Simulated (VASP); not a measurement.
# TaTc (F-43m) in VASP: further runs, part 2 of 2

VASP 6.6.1. Earlier steps stand in the parts before.

## (4) Single point, PBEsol

Contents of INCAR:

```
PREC = Accurate
ENCUT = 520
EDIFF = 1E-6
ISMEAR = 1
SIGMA = 0.1
LREAL = False
LASPH = True
NELM = 60
ALGO = Normal
ISIF = 2
LWAVE = False
LCHARG = True
GGA = PS
LELF = True
LVHAR = True
NBANDS = 19
```

Contents of KPOINTS:

```
regular mesh
0
Gamma
  12 12 12
```

Contents of POSCAR:

```
TaTc
1.0
    0.0000000000      2.8354206007      2.8354206007
    2.8354206007      0.0000000000      2.8354206007
    2.8354206007      2.8354206007      0.0000000000
Ta Tc
1 1
Direct
    0.0000000000      0.0000000000      0.0000000000
    0.2500000000      0.2500000000      0.2500000000
```

Potentials or basis: VASP PAW PBE potentials, release 64 (Ta_pv, Tc_pv).

Run with:

```bash
> cat potpaw_PBE.64/Ta_pv/POTCAR potpaw_PBE.64/Tc_pv/POTCAR > POTCAR
> mpirun -np 1 vasp_std > vasp.out
```

OUTCAR:

```text
PREC = Accurate
   ENCUT = 520
   EDIFF = 1E-6
   ISMEAR = 1
   LREAL = False
   LASPH = True
   NELM = 60
   ISIF = 2
   GGA = PS

 ion  position               nearest neighbor table
   1  0.000  0.000  0.000-   2 2.46   2 2.46   2 2.46   2 2.46
   2  0.250  0.250  0.250-   1 2.46   1 2.46   1 2.46   1 2.46

  LATTYP: Found a face centered cubic cell.
 ALAT       =     5.6708412014

  Lattice vectors:

 A1 = (   0.0000000000,   2.8354206007,   2.8354206007)
[... 714 lines left out ...]

------------------------ aborting loop because EDIFF is reached ----------------------------------------

  FORCE on cell =-STRESS in cart. coord.  units (eV):
  Direction    XX          YY          ZZ          XY          YZ          ZX
  --------------------------------------------------------------------------------------
  -------------------------------------------------------------------------------------
  Total        0.0775962      0.0775962      0.0775962      0.0000000      0.0000000      0.0000000
  in kB        2.7268977      2.7268977      2.7268977      0.0000000      0.0000000      0.0000000
  external PRESSURE =       2.7268977 kB  Pullay stress =       0.0000000 kB

 VOLUME and BASIS-vectors are now :
 -----------------------------------------------------------------------------
  energy-cutoff  :      520.00
  volume of cell :       45.59
      direct lattice vectors                 reciprocal lattice vectors
     0.000000000  2.835420601  2.835420601    -0.176340681  0.176340681  0.176340681
     2.835420601  0.000000000  2.835420601     0.176340681 -0.176340681  0.176340681
     2.835420601  2.835420601  0.000000000     0.176340681  0.176340681 -0.176340681

 POSITION                                       TOTAL-FORCE (eV/Angst)
 -----------------------------------------------------------------------------------
      0.00000      0.00000      0.00000        -0.000000     -0.000000     -0.000000
      1.41771      1.41771      1.41771         0.000000      0.000000      0.000000
 -----------------------------------------------------------------------------------
    total drift:                                0.000000      0.000000      0.000000

  FREE ENERGIE OF THE ION-ELECTRON SYSTEM (eV)
  ---------------------------------------------------
  free  energy   TOTEN  =       -19.9530634452 eV

  energy  without entropy=      -19.9537002360  energy(sigma->0) =      -19.95327571
```

OSZICAR:

```text
N       E                     dE             d eps       ncg     rms          rms(c)
DAV:   1     0.251807511347E+03    0.25181E+03   -0.13970E+04  2736   0.124E+03
DAV:   2    -0.137360597006E+02   -0.26554E+03   -0.26002E+03  3154   0.364E+02
DAV:   3    -0.205555939114E+02   -0.68195E+01   -0.67372E+01  3325   0.624E+01
DAV:   4    -0.206225650649E+02   -0.66971E-01   -0.66864E-01  3158   0.633E+00
DAV:   5    -0.206232416835E+02   -0.67662E-03   -0.67654E-03  3158   0.632E-01    0.175E+01
DAV:   6    -0.205858849975E+02    0.37357E-01   -0.83775E+00  2938   0.141E+01    0.133E+01
DAV:   7    -0.200600119912E+02    0.52587E+00   -0.55022E+00  2830   0.148E+01    0.706E+00
DAV:   8    -0.199547420006E+02    0.10527E+00   -0.38387E-01  3099   0.398E+00    0.762E-01
DAV:   9    -0.199530895323E+02    0.16525E-02   -0.10946E-02  2918   0.806E-01    0.211E-01
DAV:  10    -0.199530711399E+02    0.18392E-04   -0.66216E-04  3283   0.202E-01    0.758E-02
DAV:  11    -0.199530663274E+02    0.48125E-05   -0.17860E-04  3044   0.846E-02    0.319E-02
DAV:  12    -0.199530637171E+02    0.26103E-05   -0.26612E-05  3004   0.343E-02    0.638E-03
DAV:  13    -0.199530634452E+02    0.27191E-06   -0.20744E-06  1784   0.906E-03
   1 F= -.19953063E+02 E0= -.19953276E+02  d E =0.636791E-03
```

stdout:

```text
POSCAR found type information on POSCAR TaTc
 POSCAR found :  2 types and       2 ions
 scaLAPACK will be used
 -----------------------------------------------------------------------------
|                                                                             |
|                                                                             |
|     You enforced a specific xc type in the INCAR file but a different       |
|     I HOPE YOU KNOW WHAT YOU ARE DOING!                                     |
|                                                                             |
 -----------------------------------------------------------------------------

 LDA part: xc-table for (Slater+PW92), standard interpolation
 POSCAR, INCAR and KPOINTS ok, starting setup
 FFT: planning ... GRIDC
 FFT: planning ... GRID_SOFT
 FFT: planning ... GRID
 WAVECAR not read
 entering main loop
```

It took 28 s on 1 thread of Intel Xeon 6975P-C (Granite Rapids), shared host; peak memory 0.21 GiB.

What came out:

```
Free energy            : -19.9531 eV
Pressure               : 0.3 GPa
Band gap on the k mesh : zero (bands 12 and 13 overlap by 0.07 eV)
```

Caveat: the PAW data sets were made with another functional, which shifts forces and pressure a little; spin-orbit coupling is left out, which moves the levels of the heavy elements.

## (5) Single point, PBEsol

This run uses another cell than the first one, of 23.25 Å³/atom.

Contents of INCAR:

```
SYSTEM = TaTc
  ALGO = Normal
  EDIFF = 1E-6
  ENCUT = 520
  GGA = PS
  ISIF = 2
  ISMEAR = 1
  LASPH = .TRUE.
  LCHARG = .TRUE.
  LELF = .TRUE.
  LREAL = .FALSE.
  LVHAR = .TRUE.
  LWAVE = .FALSE.
  NBANDS = 19
  NELM = 100
  PREC = Accurate
  SIGMA = 0.1
```

Contents of KPOINTS:

```
k-points
0
G
  12 12 12
  0 0 0
```

Contents of POSCAR:

```
TaTc
1.0
    0.0000000000      2.8541987678      2.8541987678
    2.8541987678      0.0000000000      2.8541987678
    2.8541987678      2.8541987678      0.0000000000
Ta Tc
1 1
Direct
    0.0000000000      0.0000000000      0.0000000000
    0.2500000000      0.2500000000      0.2500000000
```

Run with:

```bash
> cat potpaw_PBE.64/Ta_pv/POTCAR potpaw_PBE.64/Tc_pv/POTCAR > POTCAR
> mpirun -np 1 vasp_std > vasp.out
```

Run time: 29 s. Hardware: 1 thread of Intel Xeon 6975P-C (Granite Rapids), shared host; peak memory 0.21 GiB.

It converged, with:

| Quantity | Value |
| --- | --- |
| Free energy | -19.9487 eV |
| Pressure | -2.0 GPa |
| Band gap on the k mesh | zero (bands 12 and 13 overlap by 0.07 eV) |

Levels at points of the mesh, in eV from the Fermi level:
```tsv
k point	band 9	band 10	band 11	band 12	band 13	band 14	band 15	band 16
(0.00, 0.00, 0.00)	-2.05	-1.20	-1.20	-1.20	1.59	1.59	1.59	5.09
(0.50, 0.00, 0.00)	-1.84	-1.84	-1.40	-1.40	0.06	2.66	2.66	4.32
(0.50, 0.50, 0.00)	-1.34	-1.34	-1.04	-0.04	0.14	1.81	4.62	4.66
```

Caveat: the PAW data sets were made with another functional, which shifts forces and pressure a little; spin-orbit coupling is left out, which moves the levels of the heavy elements.

## (6) Single point, PBEsol

This run uses another cell than the first one, of 22.34 Å³/atom.

Contents of INCAR:

```
SYSTEM = TaTc
PREC = Accurate
ENCUT = 520
EDIFF = 1E-7
ISMEAR = 1
SIGMA = 0.1
LREAL = .False.
LASPH = .True.
NELM = 80
ALGO = Normal
ISIF = 2
LWAVE = .False.
LCHARG = .True.
GGA = PS
LELF = .True.
LVHAR = .True.
NBANDS = 19
```

Contents of KPOINTS:

```
Automatic mesh
0
Gamma
  13 13 13
  0 0 0
```

Contents of POSCAR:

```
TaTc
1.0
    0.0000000000      2.8163903588      2.8163903588
    2.8163903588      0.0000000000      2.8163903588
    2.8163903588      2.8163903588      0.0000000000
Ta Tc
1 1
Direct
    0.0000000000      0.0000000000      0.0000000000
    0.2500000000      0.2500000000      0.2500000000
```

Potentials or basis: VASP PAW PBE potentials, release 64 (Ta_pv, Tc_pv).

Run with:

```bash
> cat potpaw_PBE.64/Ta_pv/POTCAR potpaw_PBE.64/Tc_pv/POTCAR > POTCAR
> mpirun -np 1 vasp_std > vasp.out
```

Wall time 33 s (1 thread of Intel Xeon 6975P-C (Granite Rapids), shared host); peak memory 0.22 GiB.

It converged, with:

```yaml
Free_energy: -19.9435 eV
Pressure: 2.7 GPa
Band_gap_on_the_k_mesh: zero (bands 12 and 13 overlap by 0.12 eV)
```

Levels at points of the mesh, in eV from the Fermi level:
```csv
k point,band 8,band 9,band 10,band 11,band 12,band 13,band 14,band 15,band 16,band 17
"(0.00, 0.00, 0.00)",-2.22,-2.22,-1.27,-1.27,-1.27,1.63,1.63,1.63,5.31,5.31
```

Caveat: the PAW data sets were made with another functional, which shifts forces and pressure a little; spin-orbit coupling is left out, which moves the levels of the heavy elements.

## (7) The runs side by side

| task | cell | k mesh | cutoff (eV) | gap on the mesh (eV) | pressure (GPa) |
| --- | --- | --- | --- | --- | --- |
| relaxation of cell and atoms | relaxed from a = 4.010 Å, angles 60.0°, 2 atoms | 12 × 12 × 12 | 600 | none | 0.0 |
| single point | a = 4.010 Å, angles 60.0°, 2 atoms | 12 × 12 × 12 | 520 | none | 0.3 |
| single point | a = 4.036 Å, angles 60.0°, 2 atoms | 12 × 12 × 12 | 520 | none | -2.0 |
| single point | a = 3.983 Å, angles 60.0°, 2 atoms | 13 × 13 × 13 | 520 | none | 2.7 |

Alike in all rows: level PBEsol; potentials or basis VASP PAW PBE potentials, release 64 (Ta_pv, Tc_pv); no spin polarisation; smearing methfessel-paxton 0.1 eV.

Caveats: the PAW data sets were made with another functional, which shifts forces and pressure a little; spin-orbit coupling is left out, which moves the levels of the heavy elements.

Absolute energies hang on the potentials; compare differences alone.
